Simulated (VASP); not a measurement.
# SbRh (rocksalt type) (Fm-3m) in VASP: notebook

SbRh (rocksalt type) is run at these levels: PBE; tasks: single point.

All numbers are computed with VASP 6.6.1; they aren't measurements. Logs are shortened: lines on timing, memory, paths and dates and some standing lists are left out, and cuts for length are marked.

### 1 The cell of the first run

Symmetry: Fm-3m, No. 225, cubic system. The conventional cell has a = 4.574 Å, b = 4.574 Å, c = 4.574 Å, α = 90.00°, β = 90.00°, γ = 90.00°. Within 3.0 Å of Rh (site symmetry m-3m) lie 6 Sb at 2.29 Å. Within 3.0 Å of Sb (site symmetry m-3m) lie 6 Rh at 2.29 Å.

### 2 Single point, PBE (11.96 Å³/atom)

File INCAR:

```
PREC = Accurate
ENCUT = 500
EDIFF = 1E-6
ISMEAR = -1
SIGMA = 0.05
LREAL = F
LASPH = T
NELM = 120
ALGO = Normal
ISIF = 2
LWAVE = F
LCHARG = T
GGA = PE
LELF = T
LVHAR = T
NBANDS = 17
GGA_COMPAT = F
```

File KPOINTS:

```
regular mesh
0
Gamma
  14 14 14
```

File POSCAR:

```
SbRh
1.0
    0.0000000000      2.2868446992      2.2868446992
    2.2868446992      0.0000000000      2.2868446992
    2.2868446992      2.2868446992      0.0000000000
Rh Sb
1 1
Direct
    0.0000000000      0.0000000000      0.0000000000
    0.5000000000      0.5000000000      0.5000000000
```

Potentials or basis: VASP PAW PBE potentials, release 64 (Rh_pv, Sb).

Started as:

```console
$ cat potpaw_PBE.64/Rh_pv/POTCAR potpaw_PBE.64/Sb/POTCAR > POTCAR
$ mpirun -np 1 vasp_std > vasp.out
```

OUTCAR:

```text
PREC = Accurate
   ENCUT = 500
   EDIFF = 1E-6
   ISMEAR = -1
   LREAL = F
   LASPH = T
   NELM = 120
   ISIF = 2
   GGA = PE

 ion  position               nearest neighbor table
   1  0.000  0.000  0.000-   2 2.29   2 2.29   2 2.29   2 2.29   2 2.29   2 2.29
   2  0.500  0.500  0.500-   1 2.29   1 2.29   1 2.29   1 2.29   1 2.29   1 2.29

  LATTYP: Found a face centered cubic cell.
 ALAT       =     4.5736893984

  Lattice vectors:

 A1 = (   0.0000000000,   2.2868446992,   2.2868446992)
 A2 = (   2.2868446992,   0.0000000000,   2.2868446992)
 A3 = (   2.2868446992,   2.2868446992,   0.0000000000)

Analysis of symmetry for initial positions (statically):
=====================================================================
 Subroutine PRICEL returns:
 Original cell was already a primitive cell.

 Routine SETGRP: Setting up the symmetry group for a
 face centered cubic supercell.

 Subroutine GETGRP returns: Found 48 space group operations
 (whereof 48 operations were pure point group operations)
 out of a pool of 48 trial point group operations.

The static configuration has the point symmetry O_h .

Analysis of symmetry for dynamics (positions and initial velocities):
=====================================================================
 Subroutine PRICEL returns:
 Original cell was already a primitive cell.

 Routine SETGRP: Setting up the symmetry group for a
 face centered cubic supercell.

 Subroutine GETGRP returns: Found 48 space group operations
 (whereof 48 operations were pure point group operations)
 out of a pool of 48 trial point group operations.

The dynamic configuration has the point symmetry O_h .

 Subroutine INISYM returns: Found 48 space group operations
 (whereof 48 operations are pure point group operations),
 and found     1 'primitive' translations

----------------------------------------------------------------------------------------

                                     Primitive cell

  volume of cell :      23.9188

  direct lattice vectors                    reciprocal lattice vectors
     0.000000000  2.286844699  2.286844699    -0.218641869  0.218641869  0.218641869
     2.286844699  0.000000000  2.286844699     0.218641869 -0.218641869  0.218641869
     2.286844699  2.286844699  0.000000000     0.218641869  0.218641869 -0.218641869

  length of vectors
     3.234086789  3.234086789  3.234086789     0.378698826  0.378698826  0.378698826

  position of ions in fractional coordinates (direct lattice)
     0.000000000  0.000000000  0.000000000
     0.500000000  0.500000000  0.500000000

  ion indices of the primitive-cell ions
   primitive index   ion index
                 1           1
                 2           2

----------------------------------------------------------------------------------------

 KPOINTS: regular mesh

Automatic generation of k-mesh.
 Grid dimensions read from file:
 generate k-points for:   14   14   14

 Generating k-lattice:

  Cartesian coordinates                     Fractional coordinates (reciprocal lattice)
    -0.015617276  0.015617276  0.015617276     0.071428571  0.000000000  0.000000000
     0.015617276 -0.015617276  0.015617276     0.000000000  0.071428571  0.000000000
     0.015617276  0.015617276 -0.015617276     0.000000000  0.000000000  0.071428571

  Length of vectors
     0.027049916  0.027049916  0.027049916

  Shift w.r.t. Gamma in fractional coordinates (k-lattice)
     0.000000000  0.000000000  0.000000000

 Subroutine IBZKPT returns following result:
 ===========================================

 Found    104 irreducible k-points:

 Following reciprocal coordinates:
            Coordinates               Weight
  0.000000  0.000000  0.000000      1.000000
  0.071429  0.000000  0.000000      8.000000
  0.142857  0.000000  0.000000      8.000000
  0.214286  0.000000  0.000000      8.000000
  0.285714  0.000000  0.000000      8.000000
  0.357143  0.000000  0.000000      8.000000
[... 16 lines left out ...]
  0.214286  0.142857  0.000000     24.000000
  0.285714  0.142857  0.000000     24.000000
 [... further k-points ...]
   k-points           NKPTS =    104   k-points in BZ     NKDIM =    104   number of bands    NBANDS=     17
   number of dos      NEDOS =    301   number of ions     NIONS =      2
   total plane-waves  NPLWV =  13824
   dimension x,y,z NGX =    24 NGY =   24 NGZ =   24
   dimension x,y,z NGXF=    48 NGYF=   48 NGZF=   48
   ions per type =               1   1
   NGX,Y,Z   is equivalent  to a cutoff of  12.34, 12.34, 12.34 a.u.
   NGXF,Y,Z  is equivalent  to a cutoff of  24.67, 24.67, 24.67 a.u.
 SYSTEM =  unknown system
   PREC   = accura    normal or accurate (medium, high low for compatibility)
   ISTART =      0    job   : 0-new  1-cont  2-samecut
   ICHARG =      2    charge: 1-file 2-atom 10-const
   ISPIN  =      1    spin polarized calculation?
   LNONCOLLINEAR =      F non collinear calculations
   LSORBIT =      F    spin-orbit coupling
   LASPH  =      T    aspherical Exc in radial PAW
   ENCUT  =  500.0 eV  36.75 Ry    6.06 a.u.   5.90  5.90  5.90*2*pi/ulx,y,z
   NELM   =    120;   NELMIN=  2; NELMDL= -5     # of ELM steps
   EDIFF  = 0.1E-05   stopping-criterion for ELM
   LREAL  =      F    real-space projection
[... 7 lines left out ...]
   TEBEG  =    0.0;   TEEND  =   0.0 temperature during run
   PSTRESS=    0.0 pullay stress
   NELECT =      20.0000    total number of electrons
   NUPDOWN=      -1.0000    fix difference up-down
   EMIN   =  10.00;   EMAX   =-10.00  energy-range for DOS
   EFERMI =   0.00;   METHOD = LEGACY
   ISMEAR =    -1;   SIGMA  =   0.05  broadening in eV -4-tet -1-fermi 0-gaus
   EFERMI_NEDOS =   21; number of points for ismear=-14 and -15
   IALGO  =     38    algorithm
   IMIX   =      4    mixing-type and parameters
     AMIX     =   0.40;   BMIX     =  1.00
     AMIX_MAG =   1.60;   BMIX_MAG =  1.00
  volume/ion in A,a.u.               =      11.96        80.71
  Fermi-wavevector in a.u.,A,eV,Ry     =   1.542309  2.914542 32.364425  2.378718
  Thomas-Fermi vector in A             =   2.648132
   LORBIT       =      0    0 simple, 1 ext, 2 COOP (PROOUT), +10 PAW based schemes
   GGA     = PE    functional components
   LHFCALC =     F    Hartree Fock is set to
   AEXX    =    0.0000 exact exchange contribution
   IVDW    =     0    specifies the selected vdW correction
   LEPSILON=     F    determine dielectric tensor
   LRPA    =     F    only Hartree local field effects (RPA)
 non-spin polarized calculation
  energy-cutoff  :      500.00
  volume of cell :       23.92
 maximum number of plane-waves:       620
   NGX = 11   NGY = 11   NGZ = 11

 number of electron      20.0000006 magnetization

 Free energy of the ion-electron system (eV)
  ---------------------------------------------------
  ext. energy  EPLUGINS =         0.00000000
  ---------------------------------------------------
  free energy    TOTEN  =        -4.89814117 eV

  energy without entropy =       -4.89356383  energy(sigma->0) =       -4.89585250

 E-fermi :  19.9541     XC(G=0): -14.4064

 val. band max:       19.9268396246   @ k =  -0.3571   0.3571   0.0000
 cond. band min:      20.0082900850   @ k =  -0.2143   0.2857   0.0714
 fundamental gap:      0.0814504605
 Fermi energy:        19.9540566262

 k-point     1 :       0.0000    0.0000    0.0000
  band No.  band energies     occupation
      1     -28.2688      2.00000
      2     -28.2688      2.00000
      3     -28.2688      2.00000
      4       2.6804      2.00000
      5      14.1281      2.00000
      6      14.1281      2.00000
[... 9 lines left out ...]
     16      33.2001      0.00000
     17      34.4676      0.00000

 k-point     2 :       0.0714    0.0000    0.0000
  band No.  band energies     occupation
      1     -28.2768      2.00000
      2     -28.2668      2.00000
      3     -28.2668      2.00000
      4       2.8165      2.00000
      5      13.9694      2.00000
      6      14.1326      2.00000
[... 9 lines left out ...]
     16      32.8130      0.00000
     17      34.4243      0.00000

 k-point     3 :       0.1429    0.0000    0.0000
  band No.  band energies     occupation
      1     -28.2993      2.00000
      2     -28.2611      2.00000
      3     -28.2611      2.00000
      4       3.2195      2.00000
      5      13.5161      2.00000
      6      13.9501      2.00000
[... 9 lines left out ...]
     16      31.8487      0.00000
     17      34.4259      0.00000

 k-point     4 :       0.2143    0.0000    0.0000
  band No.  band energies     occupation
      1     -28.3315      2.00000
      2     -28.2530      2.00000
      3     -28.2530      2.00000
      4       3.8736      2.00000
      5      12.8167      2.00000
      6      13.3870      2.00000
[... 9 lines left out ...]
     16      30.6843      0.00000
     17      34.5202      0.00000

 k-point     5 :       0.2857    0.0000    0.0000
  band No.  band energies     occupation
      1     -28.3671      2.00000
      2     -28.2439      2.00000
      3     -28.2439      2.00000
      4       4.7522      2.00000
      5      11.9134      2.00000
      6      12.7736      2.00000
[... 9 lines left out ...]
     16      30.6863      0.00000
     17      34.7034      0.00000

 k-point     6 :       0.3571    0.0000    0.0000
  band No.  band energies     occupation
      1     -28.3988      2.00000
      2     -28.2357      2.00000
      3     -28.2357      2.00000
      4       5.8166      2.00000
      5      10.8394      2.00000
      6      12.2748      2.00000
[... 9 lines left out ...]
     16      31.7121      0.00000
     17      34.9667      0.00000
[... 281 lines left out ...]
 k-point    21 :      -0.0714    0.0714    0.0000
  band No.  band energies     occupation
      1     -28.2845      2.00000
      2     -28.2737      2.00000
      3     -28.2590      2.00000
      4       3.0407      2.00000
      5      13.7767      2.00000
      6      13.9642      2.00000
[... 9 lines left out ...]
     16      33.0388      0.00000
     17      33.0849      0.00000

 k-point    22 :       0.1429    0.1429    0.0000
  band No.  band energies     occupation
      1     -28.2782      2.00000
      2     -28.2782      2.00000
      3     -28.2755      2.00000
      4       3.3847      2.00000
      5      13.4011      2.00000
      6      13.6942      2.00000
[... 9 lines left out ...]
     16      31.7726      0.00000
     17      33.6933      0.00000

 k-point    23 :       0.2143    0.1429    0.0000
  band No.  band energies     occupation
      1     -28.3038      2.00000
      2     -28.2801      2.00000
      3     -28.2653      2.00000
      4       3.8452      2.00000
      5      12.7195      2.00000
      6      13.3497      2.00000
[... 9 lines left out ...]
     16      31.6868      0.00000
     17      33.8174      0.00000

 k-point    24 :       0.2857    0.1429    0.0000
  band No.  band energies     occupation
      1     -28.3375      2.00000
      2     -28.2768      2.00000
      3     -28.2563      2.00000
      4       4.5306      2.00000
      5      11.9992      2.00000
      6      12.8713      2.00000
[... 9 lines left out ...]
     16      31.6317      0.00000
     17      33.8162      0.00000

 [... further k-points ...]

------------------------ aborting loop because EDIFF is reached ----------------------------------------

  FORCE on cell =-STRESS in cart. coord.  units (eV):
  Direction    XX          YY          ZZ          XY          YZ          ZX
  --------------------------------------------------------------------------------------
  -------------------------------------------------------------------------------------
  Total       33.0622575     33.0622575     33.0622575     -0.0000000      0.0000000     -0.0000000
  in kB     2214.6396600   2214.6396600   2214.6396600     -0.0000000      0.0000000     -0.0000000
  external PRESSURE =    2214.6396600 kB  Pullay stress =       0.0000000 kB

 VOLUME and BASIS-vectors are now :
 -----------------------------------------------------------------------------
  energy-cutoff  :      500.00
  volume of cell :       23.92
      direct lattice vectors                 reciprocal lattice vectors
     0.000000000  2.286844699  2.286844699    -0.218641869  0.218641869  0.218641869
     2.286844699  0.000000000  2.286844699     0.218641869 -0.218641869  0.218641869
     2.286844699  2.286844699  0.000000000     0.218641869  0.218641869 -0.218641869

 POSITION                                       TOTAL-FORCE (eV/Angst)
 -----------------------------------------------------------------------------------
      0.00000      0.00000      0.00000         0.000000      0.000000      0.000000
      2.28684      2.28684      2.28684         0.000000      0.000000     -0.000000
 -----------------------------------------------------------------------------------
    total drift:                                0.000000     -0.000000     -0.000000

  FREE ENERGIE OF THE ION-ELECTRON SYSTEM (eV)
  ---------------------------------------------------
  free  energy   TOTEN  =        -4.8981411658 eV

  energy  without entropy=       -4.8935638299  energy(sigma->0) =       -4.89585250
```

It took 18 s on 1 thread of Intel Xeon 8481C, shared host; peak memory 0.17 GiB.

What came out:

```yaml
Free_energy: -4.8981 eV
Pressure: 221.5 GPa
Band_gap_on_the_k_mesh: zero (bands 10 and 11 overlap by 5.26 eV)
```

Levels at points of the mesh, in eV from the Fermi level:
```
           k point  band 7  band 8  band 9  band 10  band 11  band 12  band 13  band 14
(0.00, 0.00, 0.00)   -5.83   -4.87   -4.87     2.90     2.90     2.90     5.17    13.25
(0.50, 0.00, 0.00)   -8.11   -4.30   -4.30    -2.27     4.75     7.19     7.19     8.76
(0.50, 0.50, 0.00)   -4.06   -3.45   -3.45    -2.35    -2.35     0.18     6.94     9.09
```

Caveat: the cell stands under pressure; spin-orbit coupling is left out, which moves the levels of the heavy elements.

### 3 Single point, PBE (15.15 Å³/atom)

This run uses another cell than the first one, of 15.15 Å³/atom.

File INCAR:

```
PREC = Accurate ; ENCUT = 500
EDIFF = 1E-6 ; ISMEAR = -1
SIGMA = 0.05 ; LREAL = False
LASPH = True ; NELM = 120
ALGO = Normal ; ISIF = 2
LWAVE = False ; LCHARG = True
GGA = PE ; LELF = True
LVHAR = True ; NBANDS = 17
GGA_COMPAT = False
```

File KPOINTS:

```
Automatic mesh
0
Gamma
  14 14 14
```

File POSCAR:

```
SbRh
1.0
    0.0000000000      2.4743290446      2.4743290446
    2.4743290446      0.0000000000      2.4743290446
    2.4743290446      2.4743290446      0.0000000000
Rh Sb
1 1
Direct
    0.0000000000      0.0000000000      0.0000000000
    0.5000000000      0.5000000000      0.5000000000
```

Potentials or basis: VASP PAW PBE potentials, release 64 (Rh_pv, Sb).

Started as:

```console
$ cat potpaw_PBE.64/Rh_pv/POTCAR potpaw_PBE.64/Sb/POTCAR > POTCAR
$ mpirun -np 1 vasp_std > vasp.out
```

OUTCAR:

```text
PREC = Accurate
   ENCUT = 500
   EDIFF = 1E-6
   ISMEAR = -1
   LREAL = False
   LASPH = True
   NELM = 120
   ISIF = 2
   GGA = PE

 ion  position               nearest neighbor table
   1  0.000  0.000  0.000-   2 2.47   2 2.47   2 2.47   2 2.47   2 2.47   2 2.47
   2  0.500  0.500  0.500-   1 2.47   1 2.47   1 2.47   1 2.47   1 2.47   1 2.47

  LATTYP: Found a face centered cubic cell.
 ALAT       =     4.9486580892

  Lattice vectors:

[... 666 lines left out ...]

------------------------ aborting loop because EDIFF is reached ----------------------------------------

  FORCE on cell =-STRESS in cart. coord.  units (eV):
  Direction    XX          YY          ZZ          XY          YZ          ZX
  --------------------------------------------------------------------------------------
  -------------------------------------------------------------------------------------
  Total       12.6424950     12.6424950     12.6424950      0.0000000     -0.0000000      0.0000000
  in kB      668.5609686    668.5609686    668.5609686      0.0000000     -0.0000000      0.0000000
  external PRESSURE =     668.5609686 kB  Pullay stress =       0.0000000 kB

 VOLUME and BASIS-vectors are now :
 -----------------------------------------------------------------------------
  energy-cutoff  :      500.00
  volume of cell :       30.30
      direct lattice vectors                 reciprocal lattice vectors
     0.000000000  2.474329045  2.474329045    -0.202074983  0.202074983  0.202074983
     2.474329045  0.000000000  2.474329045     0.202074983 -0.202074983  0.202074983
     2.474329045  2.474329045  0.000000000     0.202074983  0.202074983 -0.202074983

 POSITION                                       TOTAL-FORCE (eV/Angst)
 -----------------------------------------------------------------------------------
      0.00000      0.00000      0.00000         0.000000     -0.000000     -0.000000
      2.47433      2.47433      2.47433        -0.000000      0.000000      0.000000
 -----------------------------------------------------------------------------------
    total drift:                               -0.000000     -0.000000      0.000000

  FREE ENERGIE OF THE ION-ELECTRON SYSTEM (eV)
  ---------------------------------------------------
  free  energy   TOTEN  =       -10.0856791892 eV

  energy  without entropy=      -10.0777387293  energy(sigma->0) =      -10.08170896
```

OSZICAR:

```text
N       E                     dE             d eps       ncg     rms          rms(c)
DAV:   1     0.159536224950E+03    0.15954E+03   -0.10821E+04  3584   0.112E+03
DAV:   2    -0.689140509551E+01   -0.16643E+03   -0.16278E+03  3931   0.327E+02
DAV:   3    -0.101625081395E+02   -0.32711E+01   -0.32507E+01  4201   0.498E+01
DAV:   4    -0.101955603273E+02   -0.33052E-01   -0.33046E-01  4151   0.522E+00
DAV:   5    -0.101963777548E+02   -0.81743E-03   -0.81741E-03  4244   0.789E-01    0.128E+01
DAV:   6    -0.101159943780E+02    0.80383E-01   -0.14290E-01  3833   0.434E+00    0.667E+00
DAV:   7    -0.100927289810E+02    0.23265E-01   -0.42580E-02  3647   0.216E+00    0.284E+00
DAV:   8    -0.100856706148E+02    0.70584E-02   -0.19054E-02  3773   0.158E+00    0.114E-01
DAV:   9    -0.100856711282E+02   -0.51343E-06   -0.53626E-04  4046   0.195E-01    0.485E-02
DAV:  10    -0.100856822703E+02   -0.11142E-04   -0.40691E-05  3978   0.551E-02    0.245E-02
DAV:  11    -0.100856800542E+02    0.22160E-05   -0.22114E-06  3752   0.149E-02    0.105E-02
DAV:  12    -0.100856791892E+02    0.86502E-06   -0.34783E-07  2748   0.506E-03
   1 F= -.10085679E+02 E0= -.10081709E+02  d E =-.794046E-02
```

It took 42 s on 1 thread of Intel Xeon 8481C, shared host; peak memory 0.2 GiB.

Results:

- Free energy: -10.0857 eV
- Pressure: 66.9 GPa
- Band gap on the k mesh: zero (bands 10 and 11 overlap by 4.01 eV)

Caveat: the cell stands under pressure; spin-orbit coupling is left out, which moves the levels of the heavy elements.

The gap in the log of VASP goes by the Fermi energy; the results here count the filled bands.